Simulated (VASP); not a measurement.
# LiPb (Pm-3m) in VASP: a series of runs

The runs below take LiPb through single point, relaxation of cell and atoms, with r2SCAN.

Everything below comes from runs of VASP 6.6.1. Logs are shortened: lines on timing, memory, paths and dates and some standing lists are left out, and cuts for length are marked.

## 1. The crystal as given

The structure is cubic, space group Pm-3m (No. 221). The conventional cell has a = 3.528 Å, b = 3.528 Å, c = 3.528 Å, α = 90.00°, β = 90.00°, γ = 90.00°. Li (site symmetry m-3m) is surrounded by 8 Pb at 3.06 Å. Around Pb (site symmetry m-3m) lie 8 Li at 3.06 Å.

The cell was built by a generator and needn't be a form met in nature.

## 2. Single point, r2SCAN

File POSCAR:

```
LiPb
1.0
    3.5283479579      0.0000000000      0.0000000000
    0.0000000000      3.5283479579      0.0000000000
    0.0000000000      0.0000000000      3.5283479579
Li Pb
1 1
Direct
    0.0000000000      0.0000000000      0.0000000000
    0.5000000000      0.5000000000      0.5000000000
```

File INCAR.step1:

```
SYSTEM = LiPb
PREC = Accurate
ENCUT = 520
ISMEAR = 1
SIGMA = 0.025
LREAL = .False.
LASPH = .True.
NELM = 80
NBANDS = 16
GGA = PE
ALGO = Normal
EDIFF = 1E-4
LWAVE = .True.
LCHARG = .False.
```

File INCAR.step2:

```
SYSTEM = LiPb
PREC = Accurate
ENCUT = 520
EDIFF = 1E-6
ISMEAR = 1
SIGMA = 0.025
LREAL = .False.
LASPH = .True.
NELM = 80
ALGO = Normal
ISIF = 2
LWAVE = .False.
LCHARG = .False.
METAGGA = R2SCAN
LMIXTAU = .True.
NBANDS = 16
ISTART = 1
```

File KPOINTS:

```
regular mesh
0
Gamma
  5 5 5
  0 0 0
```

Potentials or basis: VASP PAW PBE potentials, release 64 (Li_sv, Pb_d).

Command:

```bash
cat potpaw_PBE.64/Li_sv/POTCAR potpaw_PBE.64/Pb_d/POTCAR > POTCAR
cp INCAR.step1 INCAR
mpirun -np 1 vasp_std > vasp.out
cp INCAR.step2 INCAR
mpirun -np 1 vasp_std > vasp.out
```

OUTCAR:

```text
SYSTEM = LiPb
   PREC = Accurate
   ENCUT = 520
   EDIFF = 1E-6
   ISMEAR = 1
   LREAL = .False.
   LASPH = .True.
   NELM = 80
   ISIF = 2
   METAGGA = R2SCAN
   ISTART = 1

 ion  position               nearest neighbor table
   1  0.000  0.000  0.000-   2 3.06   2 3.06   2 3.06   2 3.06   2 3.06   2 3.06   2 3.06   2 3.06

   2  0.500  0.500  0.500-   1 3.06   1 3.06   1 3.06   1 3.06   1 3.06   1 3.06   1 3.06   1 3.06

  LATTYP: Found a simple cubic cell.
 ALAT       =     3.5283479579

  Lattice vectors:

 A1 = (   3.5283479579,   0.0000000000,   0.0000000000)
 A2 = (   0.0000000000,   3.5283479579,   0.0000000000)
 A3 = (   0.0000000000,   0.0000000000,   3.5283479579)

Analysis of symmetry for initial positions (statically):
=====================================================================
 Subroutine PRICEL returns:
 Original cell was already a primitive cell.

 Routine SETGRP: Setting up the symmetry group for a
 simple cubic supercell.

 Subroutine GETGRP returns: Found 48 space group operations
 (whereof 48 operations were pure point group operations)
 out of a pool of 48 trial point group operations.

The static configuration has the point symmetry O_h .

Analysis of symmetry for dynamics (positions and initial velocities):
=====================================================================
 Subroutine PRICEL returns:
 Original cell was already a primitive cell.

 Routine SETGRP: Setting up the symmetry group for a
 simple cubic supercell.

 Subroutine GETGRP returns: Found 48 space group operations
 (whereof 48 operations were pure point group operations)
 out of a pool of 48 trial point group operations.

The dynamic configuration has the point symmetry O_h .

 Subroutine INISYM returns: Found 48 space group operations
 (whereof 48 operations are pure point group operations),
 and found     1 'primitive' translations

----------------------------------------------------------------------------------------

                                     Primitive cell

  volume of cell :      43.9252

  direct lattice vectors                    reciprocal lattice vectors
     3.528347958  0.000000000  0.000000000     0.283418759  0.000000000  0.000000000
     0.000000000  3.528347958  0.000000000     0.000000000  0.283418759  0.000000000
     0.000000000  0.000000000  3.528347958     0.000000000  0.000000000  0.283418759

  length of vectors
     3.528347958  3.528347958  3.528347958     0.283418759  0.283418759  0.283418759

  position of ions in fractional coordinates (direct lattice)
     0.000000000  0.000000000  0.000000000
     0.500000000  0.500000000  0.500000000

  ion indices of the primitive-cell ions
   primitive index   ion index
                 1           1
                 2           2

----------------------------------------------------------------------------------------

 KPOINTS: regular mesh

Automatic generation of k-mesh.
 Grid dimensions read from file:
 generate k-points for:    5    5    5

 Generating k-lattice:

  Cartesian coordinates                     Fractional coordinates (reciprocal lattice)
     0.056683752  0.000000000  0.000000000     0.200000000  0.000000000  0.000000000
     0.000000000  0.056683752  0.000000000     0.000000000  0.200000000  0.000000000
     0.000000000  0.000000000  0.056683752     0.000000000  0.000000000  0.200000000

  Length of vectors
     0.056683752  0.056683752  0.056683752

  Shift w.r.t. Gamma in fractional coordinates (k-lattice)
     0.000000000  0.000000000  0.000000000

 Subroutine IBZKPT returns following result:
 ===========================================

 Found     10 irreducible k-points:

 Following reciprocal coordinates:
            Coordinates               Weight
  0.000000  0.000000  0.000000      1.000000
  0.200000  0.000000  0.000000      6.000000
  0.400000  0.000000  0.000000      6.000000
  0.200000  0.200000  0.000000     12.000000
  0.400000  0.200000  0.000000     24.000000
  0.400000  0.400000  0.000000     12.000000
  0.200000  0.200000  0.200000      8.000000
  0.400000  0.200000  0.200000     24.000000
  0.400000  0.400000  0.200000     24.000000
  0.400000  0.400000  0.400000      8.000000
   k-points           NKPTS =     10   k-points in BZ     NKDIM =     10   number of bands    NBANDS=     16
   number of dos      NEDOS =    301   number of ions     NIONS =      2
   total plane-waves  NPLWV =  21952
   dimension x,y,z NGX =    28 NGY =   28 NGZ =   28
   dimension x,y,z NGXF=    56 NGYF=   56 NGZF=   56
   ions per type =               1   1
   NGX,Y,Z   is equivalent  to a cutoff of  13.19, 13.19, 13.19 a.u.
   NGXF,Y,Z  is equivalent  to a cutoff of  26.39, 26.39, 26.39 a.u.
 SYSTEM =  LiPb
   PREC   = accura    normal or accurate (medium, high low for compatibility)
   ISTART =      1    job   : 0-new  1-cont  2-samecut
   ICHARG =      0    charge: 1-file 2-atom 10-const
   ISPIN  =      1    spin polarized calculation?
   LNONCOLLINEAR =      F non collinear calculations
   LSORBIT =      F    spin-orbit coupling
   LASPH  =      T    aspherical Exc in radial PAW
   ENCUT  =  520.0 eV  38.22 Ry    6.18 a.u.   6.56  6.56  6.56*2*pi/ulx,y,z
   NELM   =     80;   NELMIN=  2; NELMDL=  0     # of ELM steps
   EDIFF  = 0.1E-05   stopping-criterion for ELM
   LREAL  =      F    real-space projection
   EDIFFG = 0.1E-04   stopping-criterion for IOM
   NSW    =      0    number of steps for IOM
   IBRION =     -1    ionic relax: 0-MD 1-quasi-New 2-CG
   NFREE  =      0    steps in history (QN), initial steepest desc. (CG)
   ISIF   =      2    stress and relaxation
   ISYM   =      2    0-nonsym 1-usesym 2-fastsym
   POTIM  = 0.5000    time-step for ionic-motion
   TEBEG  =    0.0;   TEEND  =   0.0 temperature during run
   PSTRESS=    0.0 pullay stress
   NELECT =      17.0000    total number of electrons
   NUPDOWN=      -1.0000    fix difference up-down
   EMIN   =  10.00;   EMAX   =-10.00  energy-range for DOS
   EFERMI =   0.00;   METHOD = LEGACY
   ISMEAR =     1;   SIGMA  =   0.03  broadening in eV -4-tet -1-fermi 0-gaus
   EFERMI_NEDOS =   21; number of points for ismear=-14 and -15
   IALGO  =     38    algorithm
   IMIX   =      4    mixing-type and parameters
     AMIX     =   0.40;   BMIX     =  1.00
     AMIX_MAG =   1.60;   BMIX_MAG =  1.00
  volume/ion in A,a.u.               =      21.96       148.21
  Fermi-wavevector in a.u.,A,eV,Ry     =   1.193035  2.254509 19.365604  1.423332
  Thomas-Fermi vector in A             =   2.329059
   LORBIT       =      0    0 simple, 1 ext, 2 COOP (PROOUT), +10 PAW based schemes
   METAGGA = R2SCAN    functional components
   LHFCALC =     F    Hartree Fock is set to
   AEXX    =    0.0000 exact exchange contribution
   IVDW    =     0    specifies the selected vdW correction
   LEPSILON=     F    determine dielectric tensor
   LRPA    =     F    only Hartree local field effects (RPA)
 non-spin polarized calculation
 Methfessel and Paxton  Order N= 1 SIGMA  =   0.03
  energy-cutoff  :      520.00
  volume of cell :       43.93
 maximum number of plane-waves:      1213
 NGX is ok and might be reduce to    28
   NGX = 13   NGY = 13   NGZ = 13

 number of electron      17.0000015 magnetization

 Free energy of the ion-electron system (eV)
  ---------------------------------------------------
  ext. energy  EPLUGINS =         0.00000000
  ---------------------------------------------------
  free energy    TOTEN  =       -59.22430333 eV

  energy without entropy =      -59.22340432  energy(sigma->0) =      -59.22400366

 E-fermi :   5.7838     XC(G=0): -10.2193

 val. band max:        5.6189294107   @ k =   0.2000   0.2000   0.0000
 cond. band min:       5.7847723928   @ k =   0.2000   0.2000   0.2000
 fundamental gap:      0.1658429821
 Fermi energy:         5.7838485393

 k-point     1 :       0.0000    0.0000    0.0000
  band No.  band energies     occupation
      1     -42.9257      2.00000
      2     -11.9310      2.00000
      3     -11.9310      2.00000
      4     -11.6570      2.00000
      5     -11.6570      2.00000
      6     -11.6570      2.00000
[... 8 lines left out ...]
     15      19.6352      0.00000
     16      19.6352      0.00000

 k-point     2 :       0.2000    0.0000    0.0000
  band No.  band energies     occupation
      1     -42.9251      2.00000
      2     -11.9252      2.00000
      3     -11.8470      2.00000
      4     -11.6876      2.00000
      5     -11.6876      2.00000
      6     -11.6543      2.00000
[... 8 lines left out ...]
     15      17.3479      0.00000
     16      18.3871      0.00000

 k-point     3 :       0.4000    0.0000    0.0000
  band No.  band energies     occupation
      1     -42.9245      2.00000
      2     -11.9158      2.00000
      3     -11.7366      2.00000
      4     -11.7366      2.00000
      5     -11.7136      2.00000
      6     -11.6499      2.00000
[... 8 lines left out ...]
     15      16.1593      0.00000
     16      16.4288      0.00000

 k-point     4 :       0.2000    0.2000    0.0000
  band No.  band energies     occupation
      1     -42.9247      2.00000
      2     -11.8824      2.00000
      3     -11.7972      2.00000
      4     -11.7215      2.00000
      5     -11.6856      2.00000
      6     -11.6832      2.00000
[... 8 lines left out ...]
     15      16.8709      0.00000
     16      17.6556      0.00000

 k-point     5 :       0.4000    0.2000    0.0000
  band No.  band energies     occupation
      1     -42.9241      2.00000
      2     -11.8616      2.00000
      3     -11.7757      2.00000
      4     -11.7326      2.00000
      5     -11.6792      2.00000
      6     -11.6696      2.00000
[... 8 lines left out ...]
     15      17.7449      0.00000
     16      19.5010      0.00000

 k-point     6 :       0.4000    0.4000    0.0000
  band No.  band energies     occupation
      1     -42.9234      2.00000
      2     -11.8383      2.00000
      3     -11.8117      2.00000
      4     -11.7266      2.00000
      5     -11.7257      2.00000
      6     -11.5609      2.00000
[... 8 lines left out ...]
     15      18.3453      0.00000
     16      18.3692      0.00000

 k-point     7 :       0.2000    0.2000    0.2000
  band No.  band energies     occupation
      1     -42.9244      2.00000
      2     -11.7928      2.00000
      3     -11.7928      2.00000
      4     -11.7198      2.00000
      5     -11.7169      2.00000
      6     -11.7169      2.00000
[... 8 lines left out ...]
     15      17.2484      0.00000
     16      17.2484      0.00000

 k-point     8 :       0.4000    0.2000    0.2000
  band No.  band energies     occupation
      1     -42.9236      2.00000
      2     -11.7855      2.00000
      3     -11.7723      2.00000
      4     -11.7708      2.00000
      5     -11.7131      2.00000
      6     -11.6473      2.00000
[... 8 lines left out ...]
     15      18.5879      0.00000
     16      19.6101      0.00000

 k-point     9 :       0.4000    0.4000    0.2000
  band No.  band energies     occupation
      1     -42.9231      2.00000
      2     -11.8348      2.00000
      3     -11.7664      2.00000
      4     -11.7657      2.00000
      5     -11.7138      2.00000
      6     -11.5584      2.00000
[... 8 lines left out ...]
     15      20.3284      0.00000
     16      22.2110      0.00000

 k-point    10 :       0.4000    0.4000    0.4000
  band No.  band energies     occupation
      1     -42.9223      2.00000
      2     -11.8294      2.00000
      3     -11.8291      2.00000
      4     -11.8291      2.00000
      5     -11.5545      2.00000
      6     -11.5545      2.00000
[... 8 lines left out ...]
     15      25.2867      0.00000
     16      25.2867      0.00000

------------------------ aborting loop because EDIFF is reached ----------------------------------------

  FORCE on cell =-STRESS in cart. coord.  units (eV):
  Direction    XX          YY          ZZ          XY          YZ          ZX
  --------------------------------------------------------------------------------------
  -------------------------------------------------------------------------------------
  Total       -0.0609581     -0.0609581     -0.0609581     -0.0000000      0.0000000     -0.0000000
  in kB       -2.2234503     -2.2234503     -2.2234503     -0.0000000      0.0000000     -0.0000000
  external PRESSURE =      -2.2234503 kB  Pullay stress =       0.0000000 kB

 VOLUME and BASIS-vectors are now :
 -----------------------------------------------------------------------------
  energy-cutoff  :      520.00
  volume of cell :       43.93
      direct lattice vectors                 reciprocal lattice vectors
     3.528347958  0.000000000  0.000000000     0.283418759  0.000000000  0.000000000
     0.000000000  3.528347958  0.000000000     0.000000000  0.283418759  0.000000000
     0.000000000  0.000000000  3.528347958     0.000000000  0.000000000  0.283418759

 POSITION                                       TOTAL-FORCE (eV/Angst)
 -----------------------------------------------------------------------------------
      0.00000      0.00000      0.00000         0.000000      0.000000      0.000000
      1.76417      1.76417      1.76417         0.000000      0.000000      0.000000
 -----------------------------------------------------------------------------------
    total drift:                                0.000000      0.000000      0.000000

  FREE ENERGIE OF THE ION-ELECTRON SYSTEM (eV)
  ---------------------------------------------------
  free  energy   TOTEN  =       -59.2243033285 eV

  energy  without entropy=      -59.2234043192  energy(sigma->0) =      -59.22400366
```

Wall time 20 s (1 thread of Intel Xeon 6975P-C (Granite Rapids), shared host); peak memory 0.16 GiB.

What came out:

```
Free energy            : -59.2243 eV
Band gap on the k mesh : none (metal or under the smearing width)
```

Caveat: the cutoff is under 1.25 times the usual one of these potentials, so pressure, stress and relaxed cells hold a basis-set (Pulay) error; the PAW data sets were made with another functional, which shifts forces and pressure a little.

[end of part 1 of 2]
